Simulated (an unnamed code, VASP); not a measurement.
# Cross-check of SiC between VASP and the unnamed code, part 2 of 2

Aim: how closely do two programs agree when they are given the same cell, functional and k mesh?  The cell comes out of the VASP series on this material, whose earlier steps may have relaxed, scaled or displaced it; both programs get it as it stands.

VASP 6.6.1 and the unnamed code.

So far. Step 2 (unnamed code: single point, PBE): The run ends at a pressure of 0.04 GPa. Step 3 (VASP: single point, PBE): The run ends at a pressure of -0.28 GPa.

## 6. VASP: band structure, PBE

Level of this step: PBE; plane waves and PAW (Si, C) (VASP).

The same cell, functional, mesh and smearing now go to VASP, with its own data sets and cutoff.

The input, INCAR:

```
SYSTEM = SiC
PREC = Normal
ENCUT = 440
EDIFF = 1E-06
NELM = 120
ISMEAR = 0
SIGMA = 0.03
LREAL = Auto
ALGO = Fast
GGA = PE
NBANDS = 54
LORBIT = 11
LWAVE = .FALSE.
LCHARG = .TRUE.
KPAR = 4
IDIPOL = 3
LDIPOL = .TRUE.
DIPOL = 0.5 0.5 0.5
LVHAR = .TRUE.
LVACPOTAV = .TRUE.
NEDOS = 1500
```

The input, POSCAR:

```
SiC
1.0
    3.1896399736      0.0000000000      0.0000000000
    0.0000000000      4.5108321097      0.0000000000
    0.0000000000      0.0000000000     28.2972496648
Si C
9 9
Direct
    0.0000000000      0.0463536251      0.2921848034
    0.5000000000      0.4977743735      0.3350199300
    0.0000000000      0.0011819713      0.3915898133
    0.5000000000      0.4974102241      0.4455141221
    0.0000000000      0.9988347947      0.5000000000
    0.5000000000      0.4974102241      0.5544858779
    0.0000000000      0.0011819713      0.6084101867
    0.5000000000      0.4977743735      0.6649800700
    0.0000000000      0.0463536251      0.7078151966
    0.0000000000      0.7367874597      0.3358947550
    0.5000000000      0.2292260281      0.2850227678
    0.0000000000      0.7450362389      0.4455634523
    0.5000000000      0.2487293055      0.3912637146
    0.0000000000      0.7450362389      0.5544365477
    0.5000000000      0.2461667529      0.5000000000
    0.0000000000      0.7367874597      0.6641052450
    0.5000000000      0.2487293055      0.6087362854
    0.5000000000      0.2292260281      0.7149772322
```

The input, KPOINTS:

```
Automatic mesh
0
Gamma
8 5 1
0 0 0
```

The input, KPOINTS_OPT:

```
Line mode
14
Line-mode
Reciprocal
  0.00000000   0.00000000   0.00000000 GAMMA
  0.50000000   0.00000000   0.00000000 X

  0.50000000   0.00000000   0.00000000 X
  0.50000000   0.50000000   0.00000000 S

  0.50000000   0.50000000   0.00000000 S
  0.00000000   0.50000000   0.00000000 Y

  0.00000000   0.50000000   0.00000000 Y
  0.00000000   0.00000000   0.00000000 GAMMA

  0.00000000   0.00000000   0.00000000 GAMMA
  0.50000000   0.50000000   0.00000000 S
```

PAW data sets: Si and C (PBE family, release 64).

Run with:

```bash
> mpirun -np 4 vasp_std
```

Numbers of over 12 decimals in the logs are rounded to 6 here.

The log of the run:

```text
[banner, memory and clock lines left out]
running    4 mpi-ranks, on    1 nodes
[...]
LDA part: xc-table for (Slater+PW92), standard interpolation
 POSCAR, INCAR and KPOINTS ok, starting setup
[...]
entering main loop
       N       E                     dE             d eps       ncg     rms          rms(c)
DAV:   1     0.346619071131E+03    0.34662E+03   -0.26672E+04  1620   0.960E+02
DAV:   2    -0.967209958205E+02   -0.44334E+03   -0.42463E+03  2160   0.219E+02
DAV:   3    -0.145132428344E+03   -0.48411E+02   -0.47700E+02  2056   0.697E+01
DAV:   4    -0.147482088973E+03   -0.23497E+01   -0.23426E+01  2296   0.169E+01
[...]
RMM:  22    -0.130234290755E+03   -0.29123E-05   -0.29422E-07  1336   0.153E-03    0.490E-04
RMM:  23    -0.130234296229E+03   -0.54734E-05   -0.41324E-07  1308   0.132E-03    0.229E-04
RMM:  24    -0.130234296845E+03   -0.61587E-06   -0.73521E-08   845   0.813E-04
|                                                                             |
[...]
|     workfunction values.                                                    |
|                                                                             |

   1 F= -.13023430E+03 E0= -.13023430E+03  d E =-.307609E-05
 Start KPOINTS_OPT (optional k-point list driver)
k-point batch [1-15\70]
       N       E                     dE             ncg
DAV:   1     0.109476874721E+04   -0.15647E+05     1620
DAV:   2    -0.485128613784E+04   -0.59461E+04     2108
DAV:   3    -0.546063535279E+04   -0.60935E+03     1952
DAV:   4    -0.549037032968E+04   -0.29735E+02     2240
[...]
DAV:   8    -0.549141416805E+04   -0.10328E-03     2176
DAV:   9    -0.549141417390E+04   -0.58504E-05     1752
DAV:  10    -0.549141417428E+04   -0.38209E-06     1360
[...]
k-point batch [61-70\70]
       N       E                     dE             ncg
DAV:   1     0.933317393401E+03   -0.16852E+05     1080
DAV:   2    -0.293044009033E+04   -0.38638E+04     1494
DAV:   3    -0.329688893141E+04   -0.36645E+03     1304
DAV:   4    -0.331345621092E+04   -0.16567E+02     1592
[...]
DAV:   8    -0.331395404558E+04   -0.45224E-04     1408
DAV:   9    -0.331395404742E+04   -0.18435E-05     1176
DAV:  10    -0.331395404755E+04   -0.12582E-06      992
```

OUTCAR, selected parts (step 6):

```text
  Total      -19.9923968    -11.3153131     -0.6900317      0.0000000      0.0000000      0.0000000
  in kB      -78.6743003    -44.5281449     -2.7154204      0.0000000      0.0000000      0.0000000
  external PRESSURE =     -41.9726219 kB  Pullay stress =       0.0000000 kB

 POSITION                                       TOTAL-FORCE (eV/Angst)
 -----------------------------------------------------------------------------------
      0.00000      0.20909      8.26803         0.000000     -0.010615      0.020806
      1.59482      2.24538      9.48014        -0.000000      0.001125     -0.006934
      0.00000      0.00533     11.08091        -0.000000     -0.002190      0.010568
      1.59482      2.24373     12.60682         0.000000      0.009483      0.013848
      0.00000      4.50558     14.14862         0.000000      0.023546      0.000000
      1.59482      2.24373     15.69043         0.000000      0.009483     -0.013848
      0.00000      0.00533     17.21633        -0.000000     -0.002190     -0.010568
      1.59482      2.24538     18.81711        -0.000000      0.001125      0.006934
      0.00000      0.20909     20.02922         0.000000     -0.010615     -0.020806
      0.00000      3.32352      9.50490        -0.000000     -0.003177      0.025369
      1.59482      1.03400      8.06536        -0.000000     -0.004303     -0.014165
      0.00000      3.36073     12.60822         0.000000      0.001851     -0.007136
      1.59482      1.12198     11.07169         0.000000     -0.004894      0.011427
      0.00000      3.36073     15.68903         0.000000      0.001851      0.007136
[...]
-----------------------------------------------------------------------------------
    total drift:                                0.000000      0.042177     -0.000002

  FREE ENERGIE OF THE ION-ELECTRON SYSTEM (eV)
  ---------------------------------------------------
  free  energy   TOTEN  =      -130.2342968447 eV

  energy  without entropy=     -130.2342937686  energy(sigma->0) =     -130.23429531

[... 3 further parts left out ...]
[key lines of the parts left out:]
E-fermi :   1.3116
```

## 7. Differences

What differs besides the data sets and the points named for the pairs above, as far as they apply: the cutoff is 420 eV in the unnamed code and 440 eV in VASP (PREC = Normal, projectors in real space). Total energies have different zeros and are not compared.

Both answers:

```csv
quantity,unnamed code,VASP,difference
gap over the path points (eV),0.121,0.113,+0.008
```

Levels at points of the path, from each program's valence-band top (eV; 4 filled, then empty):

```
k (reciprocal lattice)                                 unnamed                                    VASP
     0.000 0.000 0.000  -1.04 -0.92 -0.53 -0.48 0.97 1.44 2.19  -1.04 -0.93 -0.53 -0.49 0.96 1.43 2.19
     0.077 0.000 0.000  -1.30 -1.29 -0.60 -0.52 1.41 1.90 2.62  -1.30 -1.30 -0.60 -0.52 1.40 1.89 2.61
     0.154 0.000 0.000  -1.79 -1.44 -0.77 -0.63 2.18 2.56 2.81  -1.79 -1.45 -0.77 -0.63 2.18 2.56 2.80
     0.269 0.000 0.000  -2.48 -1.56 -0.96 -0.79 1.84 1.89 2.54  -2.49 -1.56 -0.96 -0.79 1.84 1.88 2.54
     0.346 0.000 0.000  -2.62 -1.70 -0.93 -0.75 1.13 1.19 1.93  -2.62 -1.71 -0.93 -0.76 1.12 1.18 1.92
     0.423 0.000 0.000  -2.60 -1.97 -0.69 -0.55 0.49 0.58 1.30  -2.61 -1.98 -0.70 -0.55 0.48 0.58 1.29
     0.500 0.000 0.000  -2.32 -2.31 -0.47 -0.32 0.12 0.25 1.07  -2.32 -2.32 -0.47 -0.32 0.11 0.24 1.06
     0.500 0.077 0.000  -2.30 -2.29 -0.45 -0.30 0.20 0.29 1.23  -2.30 -2.30 -0.46 -0.30 0.20 0.28 1.22
     0.500 0.192 0.000  -2.23 -2.23 -0.37 -0.22 0.54 0.60 1.93  -2.24 -2.23 -0.37 -0.22 0.53 0.59 1.92
     0.500 0.269 0.000  -2.20 -2.16 -0.28 -0.15 0.82 0.92 2.41  -2.21 -2.17 -0.28 -0.15 0.81 0.92 2.40
```

At this near-relaxed geometry the largest component of a force difference is 12 meV/Å. Among the levels compared (up to four filled and three empty ones at each point), filled levels agree within 8 meV and empty ones within 12 meV.

## 8. Results

```json
{
  "difference in gap on the k mesh (single point, PBE)": "0.0019 eV",
  "difference in gap over the path points (band structure, PBE)": "0.0080 eV"
}
```

The difference in gap over the path points is 0.0080 eV (band structure, PBE), within the 0.08 eV picked in this series as the mark of a large difference. Differences of this kind measure data sets and numerical settings, not the functional's error against experiment.

[Lines on the potential files, build, host, timing and source positions are cut from VASP's logs without a mark.]

[Logs are printed without paths, hosts, clocks, repeated set-up lines and the standing remarks that a program may print on its own settings, such as how far it seeks lower states.]

[Hosts, paths, dates, database ids (printed as entryN), source tags and the programs' standing remarks are cut or masked in the printed files.]
